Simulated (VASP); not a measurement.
Here is the system:

```yaml
crystal:
  lattice:
    - [4.71968, 0.00000, 0.00000]
    - [-2.35984, 4.08736, 0.00000]
    - [0.00000, 0.00000, 5.58704]
  atoms:
    - { symbol: Mn, position: [0.33333, 0.66667, 0.93753], spin: 4.1 }
    - { symbol: Mn, position: [0.66667, 0.33333, 0.43753], spin: 4.1 }
    - { symbol: Sb, position: [0.33333, 0.66667, 0.43747], spin: -0.2 }
    - { symbol: Sb, position: [0.66667, 0.33333, 0.93747], spin: -0.2 }
```

These are r2SCAN meta-GGA, VASP's PBE PAW potentials (set 64) (plane waves; VASP) values and carry that method's errors. Run with 400 eV cut-off, 9×9×6 Γ-centred mesh, tetrahedra with Blöchl corrections, potentials Mn_pv Sb.

**Question.** Give the spin-up energies of bands 12 to 25 at the high-symmetry points, in eV from the Fermi level.

**Answer.** 
| band | Γ | M | K | A | L | H |
|---|---|---|---|---|---|---|
| 12 | -4.22 | -4.06 | -4.04 | -4.45 | -4.14 | -4.17 |
| 13 | -4.10 | -3.98 | -4.04 | -4.37 | -4.03 | -3.96 |
| 14 | -3.88 | -3.85 | -4.01 | -4.37 | -4.03 | -3.96 |
| 15 | -3.88 | -3.75 | -3.74 | -3.58 | -3.60 | -3.70 |
| 16 | -3.53 | -3.62 | -3.64 | -3.58 | -3.60 | -3.70 |
| 17 | -3.53 | -3.46 | -3.46 | -3.58 | -3.49 | -3.32 |
| 18 | -3.46 | -3.46 | -3.46 | -3.58 | -3.49 | -3.32 |
| 19 | -2.32 | -2.30 | -3.44 | -0.29 | -3.14 | -3.14 |
| 20 | -0.59 | -2.11 | -1.72 | -0.29 | -3.14 | -3.14 |
| 21 | -0.59 | -1.93 | -1.72 | 0.60 | -0.92 | -2.12 |
| 22 | 0.71 | -1.76 | -1.41 | 0.60 | -0.92 | -2.12 |
| 23 | 1.36 | -0.68 | -1.41 | 0.60 | 1.40 | 2.80 |
| 24 | 1.77 | 0.67 | -0.50 | 0.60 | 1.40 | 2.80 |
| 25 | 1.77 | 1.58 | 4.78 | 3.80 | 4.64 | 5.50 |

**Question.** Give the spin-down energies of bands 12 to 25 at the high-symmetry points, in eV from the Fermi level.

**Answer.** 
```tsv
band	Γ	M	K	A	L	H
12	-1.47	-2.35	-2.52	-2.18	-2.15	-2.94
13	-1.47	-1.96	-2.52	-2.18	-1.65	-1.27
14	0.68	-0.48	-0.69	-2.18	-1.65	-1.27
15	0.95	0.66	0.30	1.67	1.00	0.90
16	0.95	0.78	0.59	1.67	1.00	0.90
17	0.99	1.18	1.21	1.67	1.43	1.62
18	1.56	1.40	1.21	1.67	1.43	1.62
19	1.90	1.53	1.34	2.29	1.96	1.95
20	1.90	1.68	2.02	2.29	1.96	1.95
21	2.65	1.99	2.02	3.26	2.28	2.00
22	2.65	2.09	2.13	3.26	2.28	2.00
23	2.90	2.27	2.22	3.26	3.37	4.15
24	3.93	2.27	2.22	3.26	3.37	4.15
25	3.93	3.54	5.91	5.23	5.91	6.26
```

It has no gap at this level: it comes out as a metal or semimetal.

The structure was generated: MnSb was put into the wurtzite type (P6_3mc), which need not be its known phase. It was relaxed first, which changed the volume by -19 %. The relaxed cell has space group P6_3/mmc.
